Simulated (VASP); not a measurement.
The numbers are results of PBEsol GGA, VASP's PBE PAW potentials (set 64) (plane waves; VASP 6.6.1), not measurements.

VASP input:

**INCAR**
```
! general
SYSTEM              = C
PREC                = Accurate
ENCUT               = 620
LREAL               = F
LASPH               = T   ! aspherical one-centre terms

! electronic loop
EDIFF               = 1E-6   ! SCF stop (eV)
NELM                = 100   ! most electronic steps
ALGO                = Normal   ! blocked Davidson

! smearing
ISMEAR              = 0   ! Gaussian
SIGMA               = 0.05

! functional
GGA                 = PS   ! PBEsol

! ions
IBRION              = 2
NSW                 = 30   ! most ionic steps
ISIF                = 3
EDIFFG              = -0.01   ! ionic stop

! output
LWAVE               = F
LCHARG              = F

! other
LATTICE_CONSTRAINTS = .FALSE. .FALSE. .TRUE.
```

**KPOINTS**
```
Automatic mesh
0
Gamma
6 9 9
0 0 0
```

File POSCAR:
```
C
1
    3.6273661725     0.0000000000     0.0000000000
    0.0000000000     2.5151673785     0.0000000000
    0.0000000000     0.0000000000     2.5080360458
C
4
Direct
  0.9999683229   0.0000000000   0.0000000000
  0.2500316771   0.0000000000   0.5000000000
  0.4999683229   0.5000000000   0.5000000000
  0.7500316771   0.5000000000   0.0000000000
```

POTCAR, in this order: C (PBE.64 set). Program: vasp_std.

What VASP printed:

### OSZICAR
```
       N       E                     dE             d eps       ncg     rms          rms(c)
DAV:   1     0.348667534241E+02    0.34867E+02   -0.98096E+03  2400   0.152E+03
DAV:   2    -0.372787097347E+02   -0.72145E+02   -0.66962E+02  3440   0.229E+02
DAV:   3    -0.397468899958E+02   -0.24682E+01   -0.24538E+01  3120   0.402E+01
DAV:   4    -0.397705536746E+02   -0.23664E-01   -0.23593E-01  3000   0.422E+00
DAV:   5    -0.397709790229E+02   -0.42535E-03   -0.42522E-03  3020   0.514E-01    0.777E+00
DAV:   6    -0.388153820990E+02    0.95560E+00   -0.63073E-01  2620   0.627E+00    0.458E+00
DAV:   7    -0.384817151865E+02    0.33367E+00   -0.72452E-01  2672   0.687E+00    0.931E-01
DAV:   8    -0.384823396143E+02   -0.62443E-03   -0.12646E-02  3008   0.967E-01    0.356E-02
DAV:   9    -0.384823767648E+02   -0.37150E-04   -0.10739E-04  2808   0.101E-01    0.230E-02
DAV:  10    -0.384823933423E+02   -0.16578E-04   -0.11915E-05  2972   0.362E-02    0.315E-03
DAV:  11    -0.384823929737E+02    0.36854E-06   -0.45895E-07  2068   0.575E-03
   1 F= -.38482393E+02 E0= -.38482393E+02  d E =-.384824E+02
```

OUTCAR:
```
------------------------ aborting loop because EDIFF is reached ----------------------------------------
  FORCE on cell =-STRESS in cart. coord.  units (eV):
  Direction    XX          YY          ZZ          XY          YZ          ZX
  --------------------------------------------------------------------------------------
  Total       -3.0301322     -0.4611397     -0.0030809      0.0000000      0.0000000      0.0000000
  in kB     -212.1681003    -32.2887378     -0.2157252      0.0000000      0.0000000      0.0000000
  external PRESSURE =     -81.5575211 kB  Pullay stress =       0.0000000 kB
  volume of cell :       22.88
      direct lattice vectors                 reciprocal lattice vectors
     3.627366172  0.000000000  0.000000000     0.275682121  0.000000000  0.000000000
     0.000000000  2.515167379  0.000000000     0.000000000  0.397587854  0.000000000
     0.000000000  0.000000000  2.508036046     0.000000000  0.000000000  0.398718352
 POSITION                                       TOTAL-FORCE (eV/Angst)
 -----------------------------------------------------------------------------------
      3.62725      0.00000      0.00000         0.000379     -0.000000      0.000000
      0.90696      0.00000      1.25402        -0.000379      0.000000      0.000000
      1.81357      1.25758      1.25402         0.000379      0.000000      0.000000
      2.72064      1.25758      0.00000        -0.000379      0.000000      0.000000
 -----------------------------------------------------------------------------------
    total drift:                                0.000000     -0.000000     -0.000000
  FREE ENERGIE OF THE ION-ELECTRON SYSTEM (eV)
  ---------------------------------------------------
  free  energy   TOTEN  =       -38.4823929737 eV

  energy  without entropy=      -38.4823929737  energy(sigma->0) =      -38.48239297

 reached required accuracy - stopping structural energy minimisation
```
(Selected blocks of OUTCAR.)

**OUTCAR**
```
 val. band max:        9.6980233098   @ k =   0.0000   0.0000   0.0000

 cond. band min:      13.4446829347   @ k =   0.0000   0.3333   0.3333


 Fermi energy:         9.9327199855

 k-point     1 :       0.0000    0.0000    0.0000
  band No.  band energies     occupation
      1     -11.8216      2.00000
      2      -3.3607      2.00000
      3      -3.3313      2.00000
      4       3.4780      2.00000
      5       3.5391      2.00000
      6       9.3696      2.00000
      7       9.6866      2.00000
      8       9.6980      2.00000
      9      14.4385      0.00000
     10      14.5540      0.00000
     11      14.9800      0.00000
     12      15.0608      0.00000

 k-point     2 :       0.1667    0.0000    0.0000
  band No.  band energies     occupation
      1     -11.5731      2.00000
      2      -5.8123      2.00000
      3      -0.6316      2.00000
      4       3.7211      2.00000
      5       3.7813      2.00000
      6       8.7534      2.00000
      7       8.7687      2.00000
      8       8.7956      2.00000
      9      13.9823      0.00000
     10      15.0914      0.00000
     11      15.5743      0.00000
     12      16.1281      0.00000

 k-point     3 :       0.3333    0.0000    0.0000
  band No.  band energies     occupation
      1     -10.8313      2.00000
      2      -7.9212      2.00000
      3       2.1653      2.00000
      4       4.4406      2.00000
      5       4.4980      2.00000
      6       7.1189      2.00000
      7       7.1229      2.00000
      8       7.1658      2.00000
      9      13.9232      0.00000
     10      14.6545      0.00000
     11      17.3158      0.00000
     12      18.4420      0.00000

 k-point     4 :       0.5000    0.0000    0.0000
  band No.  band energies     occupation
      1      -9.6070      2.00000
      2      -9.6070      2.00000
      3       4.8290      2.00000
      4       4.8290      2.00000
      5       5.6022      2.00000
      6       5.6022      2.00000
...
```

The compound is C in the diamond structure. This cell is a film held at an in-plane strain of +2 % and +0 %.
